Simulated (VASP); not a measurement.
Computed with PBEsol GGA, VASP's PBE PAW potentials (set 64) (plane waves; VASP).

A VASP calculation is set up with these files.

POSCAR:
```
Sn
1
    0.0000000000     3.2686785326     3.2686785326
    3.2686785326     0.0000000000     3.2686785326
    3.2686785326     3.2686785326     0.0000000000
Sn
2
Direct
  0.5000000000   0.5000000000   0.5000000000
  0.7500000000   0.7500000000   0.7500000000
```

**INCAR**
```
SYSTEM = Sn
PREC = Normal
ENCUT = 400
EDIFF = 1E-5
NELM = 100
ALGO = Fast
LREAL = .FALSE.
LASPH = .TRUE.
ISMEAR = 0
SIGMA = 0.05
GGA = PS
LMAXMIX = 4
LWAVE = .FALSE.
LCHARG = .FALSE.
NELMIN = 4
IBRION = 2
ISIF = 2
NSW = 20
EDIFFG = -0.03
```

KPOINTS:
```
Automatic mesh
0
Gamma
8 8 8
0 0 0
```

POTCAR, in this order: Sn_d (PBE.64 set). Program: vasp_std.

Output

**OSZICAR**
```
       N       E                     dE             d eps       ncg     rms          rms(c)
DAV:   1     0.194294602390E+03    0.19429E+03   -0.13547E+04  1044   0.193E+03
DAV:   2     0.958787011813E+01   -0.18471E+03   -0.18252E+03  1054   0.399E+02
DAV:   3    -0.801678434750E+01   -0.17605E+02   -0.17536E+02  1182   0.138E+02
DAV:   4    -0.853917881434E+01   -0.52239E+00   -0.52205E+00  1174   0.270E+01
DAV:   5    -0.855597150080E+01   -0.16793E-01   -0.16792E-01  1316   0.458E+00    0.319E+00
RMM:   6    -0.848783333408E+01    0.68138E-01   -0.37009E-02  1127   0.272E+00    0.186E+00
RMM:   7    -0.845419176115E+01    0.33642E-01   -0.72559E-02  1143   0.318E+00    0.169E-01
RMM:   8    -0.845549972942E+01   -0.13080E-02   -0.11597E-02  1199   0.118E+00    0.651E-02
RMM:   9    -0.845606031465E+01   -0.56059E-03   -0.35444E-03  1387   0.612E-01    0.650E-02
RMM:  10    -0.845607697911E+01   -0.16664E-04   -0.49879E-04  1235   0.266E-01    0.241E-02
RMM:  11    -0.845609330930E+01   -0.16330E-04   -0.16524E-04  1192   0.122E-01    0.131E-02
RMM:  12    -0.845609481458E+01   -0.15053E-05   -0.23824E-05   751   0.596E-02
   1 F= -.84560948E+01 E0= -.84559573E+01  d E =-.845609E+01
```

File OUTCAR:
```
------------------------ aborting loop because EDIFF is reached ----------------------------------------
  FORCE on cell =-STRESS in cart. coord.  units (eV):
  Direction    XX          YY          ZZ          XY          YZ          ZX
  --------------------------------------------------------------------------------------
  Total        0.0039503      0.0039503      0.0039503      0.0000000      0.0000000     -0.0000000
  in kB        0.0906143      0.0906143      0.0906143      0.0000000      0.0000000     -0.0000000
  external PRESSURE =       0.0906143 kB  Pullay stress =       0.0000000 kB
  volume of cell :       69.85
      direct lattice vectors                 reciprocal lattice vectors
     0.000000000  3.268678533  3.268678533    -0.152967016  0.152967016  0.152967016
     3.268678533  0.000000000  3.268678533     0.152967016 -0.152967016  0.152967016
     3.268678533  3.268678533  0.000000000     0.152967016  0.152967016 -0.152967016
 POSITION                                       TOTAL-FORCE (eV/Angst)
 -----------------------------------------------------------------------------------
      3.26868      3.26868      3.26868        -0.000000     -0.000000     -0.000000
      4.90302      4.90302      4.90302         0.000000      0.000000      0.000000
 -----------------------------------------------------------------------------------
    total drift:                               -0.000000      0.000000      0.000000
  FREE ENERGIE OF THE ION-ELECTRON SYSTEM (eV)
  ---------------------------------------------------
  free  energy   TOTEN  =        -8.4560948146 eV

  energy  without entropy=       -8.4558197002  energy(sigma->0) =       -8.45595726

 reached required accuracy - stopping structural energy minimisation
```
(Selected blocks of OUTCAR.)

**OUTCAR**
```
 val. band max:        5.1567205545   @ k =   0.5000   0.0000   0.0000

 cond. band min:       5.2550488397   @ k =   0.3750   0.0000   0.0000


 Fermi energy:         5.1587087633

 k-point     1 :       0.0000    0.0000    0.0000
  band No.  band energies     occupation
      1     -16.2955      2.00000
      2     -16.2955      2.00000
      3     -16.2955      2.00000
      4     -16.2382      2.00000
      5     -16.2382      2.00000
      6     -15.9441      2.00000
      7     -15.9441      2.00000
      8     -15.9441      2.00000
      9     -15.9373      2.00000
     10     -15.9373      2.00000
     11      -5.2240      2.00000
     12       4.4170      2.00000
     13       5.3478      0.00000
     14       5.3478      0.00000
     15       5.3478      0.00000
     16       7.4074      0.00000
     17       7.4074      0.00000
     18       7.4074      0.00000

 k-point     2 :       0.1250    0.0000    0.0000
  band No.  band energies     occupation
      1     -16.3057      2.00000
      2     -16.3057      2.00000
      3     -16.2919      2.00000
      4     -16.2239      2.00000
      5     -16.2239      2.00000
      6     -15.9659      2.00000
      7     -15.9659      2.00000
      8     -15.9487      2.00000
      9     -15.9181      2.00000
     10     -15.9181      2.00000
     11      -5.0763      2.00000
     12       3.0230      2.00000
     13       5.0722      1.98562
     14       5.0722      1.98562
     15       5.7677      0.00000
     16       7.7630      0.00000
     17       7.7630      0.00000
     18       8.0392      0.00000

 k-point     3 :       0.2500    0.0000    0.0000
  band No.  band energies     occupation
      1     -16.3197      2.00000
      2     -16.3197      2.00000
      3     -16.2830      2.00000
      4     -16.2007      2.00000
      5     -16.2007      2.00000
      6     -15.9870      2.00000
      7     -15.9870      2.00000
      8     -15.9598      2.00000
      9     -15.9023      2.00000
...
```

Unless said otherwise, spin-orbit coupling is left out, though it shifts the bands of the heavy elements here.

The compound is Sn in the diamond structure, grey tin, stable below 13 °C. It was relaxed first. It has no gap in this run: the printed band edges are only the mesh levels on either side of the Fermi energy, which bands 13 and 14 cross near Γ.
